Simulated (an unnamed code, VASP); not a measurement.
# Si (linear Si chain) in two plane-wave programs, part 2 of 2

Wanted: the spread between two codes on one cell, functional and k mesh. The structure shown is the end of the unnamed-code relaxation below.

VASP 6.6.1 and the unnamed code.

So far: Starting point; the unnamed code: relaxation, PBE; VASP: single point, PBE; Side by side; the unnamed code: relaxation, LDA; VASP: single point, LDA.

### Step 6. VASP: single point, LDA (continued)

Level of this step: LDA, zero-moment start; plane waves and PAW (Si) (VASP).

Numbers of over 12 decimals in the logs are rounded to 6 here.

From OUTCAR (step 6):

```text
  Total        0.1160151      0.1160151     -0.0275040      0.0000000      0.0000000      0.0000000
  in kB        1.5246961      1.5246961     -0.3614634      0.0000000      0.0000000      0.0000000
  external PRESSURE =       0.8959763 kB  Pullay stress =       0.0000000 kB

  FREE ENERGIE OF THE ION-ELECTRON SYSTEM (eV)
  ---------------------------------------------------
  free  energy   TOTEN  =        -3.6793684667 eV

  energy  without entropy=       -3.6723853965  energy(sigma->0) =       -3.67587693

 magnetization (x)
# of ion       s       p       d       tot
------------------------------------------
    1        0.000   0.000   0.000   0.000

[... 2 parts as in an earlier step ...]

[... 2 further parts left out ...]
[key lines of the parts left out:]
E-fermi :  -3.4058
```

### Step 7. Comparison

What differs besides the data sets and the points named for the pairs above, as far as they apply: the two LDA forms differ slightly; VASP's log shows a relativistic correction to its local exchange, the unnamed code's none. Total energies have different zeros and are not compared.

Both answers:

```
      quantity  unnamed  VASP  difference
pressure (GPa)    0.10  0.09       +0.01
```

### Step 8. The unnamed code: relaxation, PBEsol

This run makes the geometry at which the two programs are then compared. The cell compared in this pair holds 123.01 Å³, against 121.91 Å³ for the pair before.

The structure compared here is the end of the unnamed-code relaxation.

Contents of input.yaml:

```yaml
crystal:
  lattice:
    - [7.5, 0.0, 0.0]
    - [0.0, 7.5, 0.0]
    - [0.0, 0.0, 2.0646]
  atoms:
    - { symbol: Si, position: [0.5, 0.5, 0.0], spin: 0.3 }
magnetization:
  spin_polarized: true
kpoints:
  mp_grid: { grid: [1, 1, 39] }
scf:
  occupations: { method: fermi_dirac, width: 0.05 }
hamiltonian:
  xc: pbesol
relax:
  cell: { fix: [a, b, alpha, beta, gamma] }
  max_steps: 60
```

The run is started by

```
dft run input.yaml --threads 4 --pin off --max-ram 8192MiB --backend cpu --events-out ev --progress --plain --runs-dir out
```

The log of the run:

```text
[...]
Crystal: 1 atoms, lattice volume = 116.134 Å³
Basis set: ecut = 420 eV, 2279 PW (Γ), exchange–correlation on 108×108×30 points (8 copies of the dense FFT grid, shifted against one another)
Bands: 7, of which v1, the nominal top of the filled ones, is band 2 counted from 1 (1 counted from 0)
Symmetry: 16 space group operations
[...]
0.151314       0.000000       0.000000
        0.000000       0.151314       0.000000
        0.000000       0.000000      -0.020140
  P = ⅓ Tr σ = 0.0942 GPa (0.942 kbar)
--- Relaxed structure (4 steps of the walk, 4 accepted, 1 SCFs on fresh bases) ---
[...]
cell:  # Å, volume = 123.0138 Å³
    - [7.5, 0.0, 0.0]
    - [0.0, 7.5, 0.0]
    - [0.0, 0.0, 2.186913]
  atoms:
    - { symbol: Si, position: [0.5, 0.5, 0.0] }
[key lines of the parts left out:]
SCF converged after 5 iterations
Magnetization: 0.0000 μB (2.0000 up, 2.0000 down)
Free energy (F): -619.300951 eV
Fermi energy:    -3.258124 eV
```

Run time: 4.5 s. Hardware: 4 threads of Arm Neoverse V1, shared host.

### Step 9. VASP: single point, PBEsol

The same cell, functional, mesh and smearing now go to VASP, with its own data sets.

Contents of INCAR:

```
SYSTEM = Si
PREC = Accurate
ENCUT = 500
EDIFF = 1E-06
NELM = 200
ISMEAR = -1
SIGMA = 0.05
LREAL = .FALSE.
ALGO = Normal
GGA = PS
NBANDS = 8
ISPIN = 2
MAGMOM = 0
LORBIT = 11
LWAVE = .FALSE.
LCHARG = .FALSE.
ISIF = 2
LASPH = .TRUE.
GGA_COMPAT = .FALSE.
```

Contents of POSCAR:

```
Si
1.0
    7.5000000000      0.0000000000      0.0000000000
    0.0000000000      7.5000000000      0.0000000000
    0.0000000000      0.0000000000      2.1869125519
Si
1
Direct
    0.5000000000      0.5000000000      0.0000000000
```

Contents of KPOINTS:

```
Automatic mesh
0
Gamma
1 1 39
0 0 0
```

The projector-augmented-wave data sets are Si (PBE family, release 64).

The run is started by

```
mpirun -np 1 vasp_std
```

The log of the run:

```text
[banner, memory and clock lines left out]
running    1 mpi-ranks, on    1 nodes
[...]
|                                                                             |
|               ----> ADVICE to this user running VASP <----                  |
|                                                                             |
|     You enforced a specific xc type in the INCAR file but a different       |
|     [... a line on the potential file left out ...]
|     I HOPE YOU KNOW WHAT YOU ARE DOING!                                     |
|                                                                             |

 LDA part: xc-table for (Slater+PW92), standard interpolation
 POSCAR, INCAR and KPOINTS ok, starting setup
[...]
entering main loop
       N       E                     dE             d eps       ncg     rms          rms(c)
DAV:   1     0.959305953091E+01    0.95931E+01   -0.13180E+03   640   0.309E+02
DAV:   2    -0.326845143712E+01   -0.12862E+02   -0.11104E+02   824   0.401E+01
DAV:   3    -0.370030778939E+01   -0.43186E+00   -0.43020E+00   952   0.988E+00
DAV:   4    -0.370314217780E+01   -0.28344E-02   -0.28338E-02   920   0.910E-01
[...]
DAV:  14    -0.355481197653E+01   -0.44110E-05   -0.11906E-06   704   0.464E-03    0.302E-03
DAV:  15    -0.355482116312E+01   -0.91866E-05   -0.11747E-06   656   0.679E-03    0.180E-03
DAV:  16    -0.355482209057E+01   -0.92745E-06   -0.15610E-07   736   0.194E-03
   1 F= -.35548221E+01 E0= -.35510277E+01  d E =-.758876E-02  mag=     0.0000
```

Parts of OUTCAR (step 9):

```text
  Total        0.1148488      0.1148488     -0.0120477      0.0000000      0.0000000      0.0000000
  in kB        1.4958329      1.4958329     -0.1569143      0.0000000      0.0000000      0.0000000
  external PRESSURE =       0.9449171 kB  Pullay stress =       0.0000000 kB

  FREE ENERGIE OF THE ION-ELECTRON SYSTEM (eV)
  ---------------------------------------------------
  free  energy   TOTEN  =        -3.5548220906 eV

  energy  without entropy=       -3.5472333345  energy(sigma->0) =       -3.55102771

 magnetization (x)
# of ion       s       p       d       tot
------------------------------------------
    1        0.000  -0.000   0.000   0.000

[... 2 parts as in an earlier step ...]

[... 2 further parts left out ...]
[key lines of the parts left out:]
E-fermi :  -3.3217
```

### Step 10. Differences

What differs besides the data sets and the points named for the pairs above, as far as they apply: the unnamed code makes its cores anew for this functional, VASP keeps those of its PBE data sets. Total energies have different zeros and are not compared.

The two programs side by side:

```
      quantity  unnamed  VASP  difference
pressure (GPa)    0.09  0.09        0.00
```

### Step 11. What came out

- difference in pressure (single point, PBE): 0.011 GPa
- difference in pressure (single point, LDA): 0.0065 GPa
- difference in pressure (single point, PBEsol): -3.3e-4 GPa

The difference in pressure is 0.011 GPa (single point, PBE), within the 1 GPa picked in this series as the mark of a large difference. 2 further pairs of this series are not shown here. Such differences can come from data sets, numerical settings and the points named under the comparisons, not from the functional's error against experiment.

[Lines on the potential files, build, host, timing and source positions are cut from VASP's logs without a mark.]

[Logs are printed without paths, hosts, clocks, repeated set-up lines and the standing remarks that a program may print on its own settings, such as how far it seeks lower states.]

[Hosts, paths, dates, database ids (printed as entryN), source tags and the programs' standing remarks are cut or masked in the printed files.]

[VASP runs that did not converge can be left out without a line of their own.]
